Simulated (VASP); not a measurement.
# Mn4Te8H (a cell with a defect) in VASP: single point with PBE

Aim: the single point of Mn4Te8H (a cell with a defect) with PBE.

Program: VASP 6.6.1. These are calculated values, not measurements. Logs are shortened: lines on timing, memory, paths and dates and some standing lists are left out, and cuts for length are marked.

### Step 1. Starting point

The cell holds a defect, 13 atoms: a = 6.757 Å, b = 6.889 Å, c = 6.740 Å, α = 89.58°, β = 87.67°, γ = 86.88°.

The cell was built by a generator and needn't be a form met in nature.

### Step 2. Single point, PBE

INCAR reads:

```
SYSTEM = Mn4Te8H
  PREC = Accurate
  ENCUT = 520
  EDIFF = 1E-7
  ISMEAR = -1
  SIGMA = 0.1
  LREAL = .FALSE.
  LASPH = .TRUE.
  NELM = 100
  ALGO = Fast
  ISIF = 2
  LWAVE = .FALSE.
  LCHARG = .TRUE.
  GGA = PE
  LELF = .TRUE.
  LVHAR = .TRUE.
  NBANDS = 62
```

KPOINTS reads:

```
Automatic mesh
0
Gamma
  3 3 3
  0 0.5 0.5
```

POSCAR reads:

```
Mn4Te8H
1.0
    6.7533540000      0.1856580000      0.1370760000
    0.1856580000      6.8862010000      0.0233120000
    0.1370760000      0.0233120000      6.7383470000
Mn Te H
4 8 1
Direct
    0.9967430000      0.9859180000      0.0065130000
    0.4998120000      0.0009660000      0.4990760000
    0.5133690000      0.5134460000      0.9882940000
    0.0017540000      0.5205800000      0.4902290000
    0.3689110000      0.3965790000      0.3912550000
    0.1272420000      0.6365550000      0.8890460000
    0.8457320000      0.1008180000      0.6297280000
    0.5972390000      0.8968410000      0.1135140000
    0.6160590000      0.5995960000      0.6190760000
    0.8820510000      0.3749240000      0.1192090000
    0.1297820000      0.8900240000      0.3831490000
    0.4009520000      0.1075630000      0.8850890000
    0.3892350000      0.8151940000      0.7512160000
```

Potentials or basis: VASP PAW PBE potentials, release 64 (Mn_pv, Te, H).

Run with:

```console
$ cat potpaw_PBE.64/Mn_pv/POTCAR potpaw_PBE.64/Te/POTCAR potpaw_PBE.64/H/POTCAR > POTCAR
$ mpirun -np 1 vasp_std > vasp.out
```

OUTCAR:

```text
SYSTEM = Mn4Te8H
   PREC = Accurate
   ENCUT = 520
   EDIFF = 1E-7
   ISMEAR = -1
   LREAL = .FALSE.
   LASPH = .TRUE.
   NELM = 100
   ISIF = 2
   GGA = PE

 ion  position               nearest neighbor table
   1  0.997  0.986  0.007-   6 2.63  11 2.79  10 2.85   8 2.86   7 2.87  12 2.98
   2  0.500  0.001  0.499-   7 2.66   8 2.75  12 2.75  11 2.80   5 2.92   9 2.95
   3  0.513  0.513  0.988-   9 2.63  10 2.79   6 2.80   8 2.87   5 2.97  12 3.03
   4  0.002  0.521  0.490-   5 2.64   9 2.74  11 2.81  10 2.86   6 2.98   7 3.25
   5  0.369  0.397  0.391-   4 2.64   9 2.76   2 2.92   3 2.97
   6  0.127  0.637  0.889-   1 2.63   3 2.80  10 2.91   4 2.98
   7  0.846  0.101  0.630-   2 2.66  11 2.83   1 2.87   4 3.25  12 3.40
   8  0.597  0.897  0.114-  12 2.48   2 2.75   1 2.86   3 2.87  11 3.58
   9  0.616  0.600  0.619-  13 2.24   3 2.63   4 2.74   5 2.76   2 2.95
  10  0.882  0.375  0.119-   3 2.79   1 2.85   4 2.86   6 2.91
  11  0.130  0.890  0.383-   1 2.79   2 2.80   4 2.81   7 2.83   8 3.58
  12  0.401  0.108  0.885-  13 2.22   8 2.48   2 2.75   1 2.98   3 3.03   7 3.40
  13  0.389  0.815  0.751-  12 2.22   9 2.24

  LATTYP: Found a triclinic cell.
 ALAT       =     6.7572959808
 B/A-ratio  =     1.0194525681
 C/A-ratio  =     0.9974080517
 COS(alpha) =     0.0073890785
 COS(beta)  =     0.0407028251
 COS(gamma) =     0.0544689062

  Lattice vectors:

 A1 = (   6.7533540000,   0.1856580000,   0.1370760000)
 A2 = (   0.1856580000,   6.8862010000,   0.0233120000)
 A3 = (   0.1370760000,   0.0233120000,   6.7383470000)

Analysis of symmetry for initial positions (statically):
=====================================================================
 Subroutine PRICEL returns:
 Original cell was already a primitive cell.

 Routine SETGRP: Setting up the symmetry group for a
 triclinic supercell.

 Subroutine GETGRP returns: Found  1 space group operations
 (whereof  1 operations were pure point group operations)
 out of a pool of  2 trial point group operations.

The static configuration has the point symmetry C_1 .

Analysis of symmetry for dynamics (positions and initial velocities):
=====================================================================
 Subroutine PRICEL returns:
 Original cell was already a primitive cell.

 Routine SETGRP: Setting up the symmetry group for a
 triclinic supercell.

 Subroutine GETGRP returns: Found  1 space group operations
 (whereof  1 operations were pure point group operations)
 out of a pool of  2 trial point group operations.

The dynamic configuration has the point symmetry C_1 .

 Subroutine INISYM returns: Found  1 space group operations
 (whereof  1 operations are pure point group operations),
 and found     1 'primitive' translations

----------------------------------------------------------------------------------------

                                     Primitive cell

  volume of cell :     313.0024

  direct lattice vectors                    reciprocal lattice vectors
     6.753354000  0.185658000  0.137076000     0.148245101 -0.003986655 -0.003001910
     0.185658000  6.886201000  0.023312000    -0.003986655  0.145326862 -0.000421674
     0.137076000  0.023312000  6.738347000    -0.003001910 -0.000421674  0.148466875

  length of vectors
     6.757295981  6.888742741  6.739781419     0.148329076  0.145382145  0.148497819

  position of ions in fractional coordinates (direct lattice)
     0.996743000  0.985918000  0.006513000
     0.499812000  0.000966000  0.499076000
     0.513369000  0.513446000  0.988294000
     0.001754000  0.520580000  0.490229000
     0.368911000  0.396579000  0.391255000
     0.127242000  0.636555000  0.889046000
     0.845732000  0.100818000  0.629728000
     0.597239000  0.896841000  0.113514000
     0.616059000  0.599596000  0.619076000
     0.882051000  0.374924000  0.119209000
     0.129782000  0.890024000  0.383149000
     0.400952000  0.107563000  0.885089000
     0.389235000  0.815194000  0.751216000

  ion indices of the primitive-cell ions
   primitive index   ion index
                 1           1
                 2           2
                 3           3
                 4           4
                 5           5
                 6           6
                 7           7
                 8           8
                 9           9
                10          10
                11          11
                12          12
                13          13

----------------------------------------------------------------------------------------

 KPOINTS: Automatic mesh

Automatic generation of k-mesh.
 Grid dimensions read from file:
 generate k-points for:    3    3    3

 Generating k-lattice:

  Cartesian coordinates                     Fractional coordinates (reciprocal lattice)
     0.049415034 -0.001328885 -0.001000637     0.333333333  0.000000000  0.000000000
    -0.001328885  0.048442287 -0.000140558     0.000000000  0.333333333  0.000000000
    -0.001000637 -0.000140558  0.049488958     0.000000000  0.000000000  0.333333333

  Length of vectors
     0.049443025  0.048460715  0.049499273

  Shift w.r.t. Gamma in fractional coordinates (k-lattice)
     0.000000000  0.500000000  0.500000000

 Subroutine IBZKPT returns following result:
 ===========================================

 Found     14 irreducible k-points:

 Following reciprocal coordinates:
            Coordinates               Weight
  0.000000  0.166667  0.166667      2.000000
  0.333333  0.166667  0.166667      2.000000
 -0.333333  0.166667  0.166667      2.000000
  0.000000  0.500000  0.166667      2.000000
  0.333333  0.500000  0.166667      2.000000
 -0.333333  0.500000  0.166667      2.000000
  0.000000 -0.166667  0.166667      2.000000
  0.333333 -0.166667  0.166667      2.000000
 -0.333333 -0.166667  0.166667      2.000000
  0.000000  0.166667  0.500000      2.000000
  0.333333  0.166667  0.500000      2.000000
 -0.333333  0.166667  0.500000      2.000000
  0.000000  0.500000  0.500000      1.000000
  0.333333  0.500000  0.500000      2.000000
   k-points           NKPTS =     14   k-points in BZ     NKDIM =     14   number of bands    NBANDS=     62
   number of dos      NEDOS =    301   number of ions     NIONS =     13
   total plane-waves  NPLWV = 135000
   dimension x,y,z NGX =    50 NGY =   54 NGZ =   50
   dimension x,y,z NGXF=   100 NGYF=  108 NGZF=  100
   ions per type =               4   8   1
   NGX,Y,Z   is equivalent  to a cutoff of  12.30, 13.03, 12.33 a.u.
   NGXF,Y,Z  is equivalent  to a cutoff of  24.60, 26.06, 24.67 a.u.
 SYSTEM =  Mn4Te8H
   PREC   = accura    normal or accurate (medium, high low for compatibility)
   ISTART =      0    job   : 0-new  1-cont  2-samecut
   ICHARG =      2    charge: 1-file 2-atom 10-const
   ISPIN  =      1    spin polarized calculation?
   LNONCOLLINEAR =      F non collinear calculations
   LSORBIT =      F    spin-orbit coupling
   LASPH  =      T    aspherical Exc in radial PAW
   ENCUT  =  520.0 eV  38.22 Ry    6.18 a.u.  12.56 12.81 12.53*2*pi/ulx,y,z
   NELM   =    100;   NELMIN=  2; NELMDL= -5     # of ELM steps
   EDIFF  = 0.1E-06   stopping-criterion for ELM
   LREAL  =      F    real-space projection
   EDIFFG = 0.1E-05   stopping-criterion for IOM
   NSW    =      0    number of steps for IOM
   IBRION =     -1    ionic relax: 0-MD 1-quasi-New 2-CG
   NFREE  =      0    steps in history (QN), initial steepest desc. (CG)
   ISIF   =      2    stress and relaxation
   ISYM   =      2    0-nonsym 1-usesym 2-fastsym
   POTIM  = 0.5000    time-step for ionic-motion
   TEBEG  =    0.0;   TEEND  =   0.0 temperature during run
   PSTRESS=    0.0 pullay stress
   NELECT =     101.0000    total number of electrons
   NUPDOWN=      -1.0000    fix difference up-down
   EMIN   =  10.00;   EMAX   =-10.00  energy-range for DOS
   EFERMI =   0.00;   METHOD = LEGACY
   ISMEAR =    -1;   SIGMA  =   0.10  broadening in eV -4-tet -1-fermi 0-gaus
   EFERMI_NEDOS =   21; number of points for ismear=-14 and -15
   IALGO  =     68    algorithm
   IMIX   =      4    mixing-type and parameters
     AMIX     =   0.40;   BMIX     =  1.00
     AMIX_MAG =   1.60;   BMIX_MAG =  1.00
  volume/ion in A,a.u.               =      24.08       162.48
  Fermi-wavevector in a.u.,A,eV,Ry     =   1.122878  2.121933 17.154987  1.260856
  Thomas-Fermi vector in A             =   2.259541
   LORBIT       =      0    0 simple, 1 ext, 2 COOP (PROOUT), +10 PAW based schemes
   GGA     = PE    functional components
   LHFCALC =     F    Hartree Fock is set to
   AEXX    =    0.0000 exact exchange contribution
   IVDW    =     0    specifies the selected vdW correction
   LEPSILON=     F    determine dielectric tensor
   LRPA    =     F    only Hartree local field effects (RPA)
 non-spin polarized calculation
 RMM-DIIS sequential band-by-band and
  energy-cutoff  :      520.00
  volume of cell :      313.00
 maximum number of plane-waves:      8449
 NGX is ok and might be reduce to    50
   NGX = 25   NGY = 25   NGZ = 25

 number of electron     101.0000020 magnetization

 Free energy of the ion-electron system (eV)
  ---------------------------------------------------
  ext. energy  EPLUGINS =         0.00000000
  ---------------------------------------------------
  free energy    TOTEN  =       -59.35612090 eV

  energy without entropy =      -58.63875676  energy(sigma->0) =      -58.99743883

 E-fermi :   6.6738     XC(G=0): -10.0000

 val. band max:        6.6643366137   @ k =   0.0000   0.1667   0.5000
 cond. band min:       6.6781181060   @ k =  -0.3333   0.1667   0.1667
 fundamental gap:      0.0137814923
 Fermi energy:         6.6738372262

 k-point     1 :       0.0000    0.1667    0.1667
  band No.  band energies     occupation
      1     -40.8940      2.00000
      2     -40.8521      2.00000
      3     -40.8344      2.00000
      4     -40.8223      2.00000
      5     -40.8136      2.00000
      6     -40.7922      2.00000
[... 899 lines left out ...]
     61       8.2508      0.00000
     62       8.6243      0.00000

------------------------ aborting loop because EDIFF is reached ----------------------------------------

  FORCE on cell =-STRESS in cart. coord.  units (eV):
  Direction    XX          YY          ZZ          XY          YZ          ZX
  --------------------------------------------------------------------------------------
  -------------------------------------------------------------------------------------
  Total      -12.0620347    -14.4888013    -13.0237885     -5.1862547     -1.1140423      0.0487361
  in kB      -61.7424023    -74.1643866    -66.6653686    -26.5470821     -5.7024912      0.2494675
  external PRESSURE =     -67.5240525 kB  Pullay stress =       0.0000000 kB

 VOLUME and BASIS-vectors are now :
 -----------------------------------------------------------------------------
  energy-cutoff  :      520.00
  volume of cell :      313.00
      direct lattice vectors                 reciprocal lattice vectors
     6.753354000  0.185658000  0.137076000     0.148245101 -0.003986655 -0.003001910
     0.185658000  6.886201000  0.023312000    -0.003986655  0.145326862 -0.000421674
     0.137076000  0.023312000  6.738347000    -0.003001910 -0.000421674  0.148466875

 POSITION                                       TOTAL-FORCE (eV/Angst)
 -----------------------------------------------------------------------------------
      6.91529      6.97443      0.20350        -0.161663      0.561747      0.082880
      3.44400      0.11108      3.43148        -0.901222     -0.805201      1.163927
      3.69776      3.65404      6.74181        -0.330382     -0.030930      0.436689
      0.17569      3.59657      3.31571         0.028229     -0.124606      0.038823
      2.61865      2.80853      2.69623        -0.708693     -1.097390     -1.137561
      1.09936      4.42779      6.02298         0.270031      0.071585     -0.659771
      5.81657      0.86595      4.36161         0.369199      0.428220      0.279528
      4.21543      6.28936      0.86767         3.394780     -3.051164      2.980220
      4.35664      4.25775      4.26997         1.554669      1.006997      0.594360
      6.04275      2.74834      0.93292        -0.462726     -0.214547      0.476238
      1.09422      6.16191      2.62033        -0.077234     -0.503202     -0.609011
      2.84907      0.83577      6.02151        -3.274760      3.281050     -2.652911
      2.88296      5.70337      5.13431         0.299772      0.477441     -0.993410
 -----------------------------------------------------------------------------------
    total drift:                               -0.000720      0.000216      0.004007

  FREE ENERGIE OF THE ION-ELECTRON SYSTEM (eV)
  ---------------------------------------------------
  free  energy   TOTEN  =       -59.3561209029 eV

  energy  without entropy=      -58.6387567566  energy(sigma->0) =      -58.99743883
```

Run time: 4.5 min. Hardware: 1 thread of Intel Xeon 6975P-C (Granite Rapids), shared host; peak memory 0.49 GiB.

Results:

* Free energy: -59.3561 eV
* Pressure: -6.8 GPa
* Largest force: 5.451 eV/Å
* Band gap on the k mesh: none (metal or under the smearing width)

Forces in eV/Å, atoms in the order of the input:
```
Mn  -0.162  0.562  0.083
Mn  -0.901 -0.805  1.164
Mn  -0.330 -0.031  0.437
Mn   0.028 -0.125  0.039
Te  -0.709 -1.097 -1.138
Te   0.270  0.072 -0.660
Te   0.369  0.428  0.280
Te   3.395 -3.051  2.980
Te   1.555  1.007  0.594
Te  -0.463 -0.215  0.476
Te  -0.077 -0.503 -0.609
Te  -3.275  3.281 -2.653
H    0.300  0.477 -0.993
```

Stress tensor (GPa, compression positive):
```
-6.17 -2.65  0.02
-2.65 -7.42 -0.57
 0.02 -0.57 -6.67
```

Caveat: semilocal functionals often make such compounds metallic where correlation or magnetic order opens a gap, which also shifts bond lengths. Spin-orbit coupling is left out, which matters for the levels of Te.
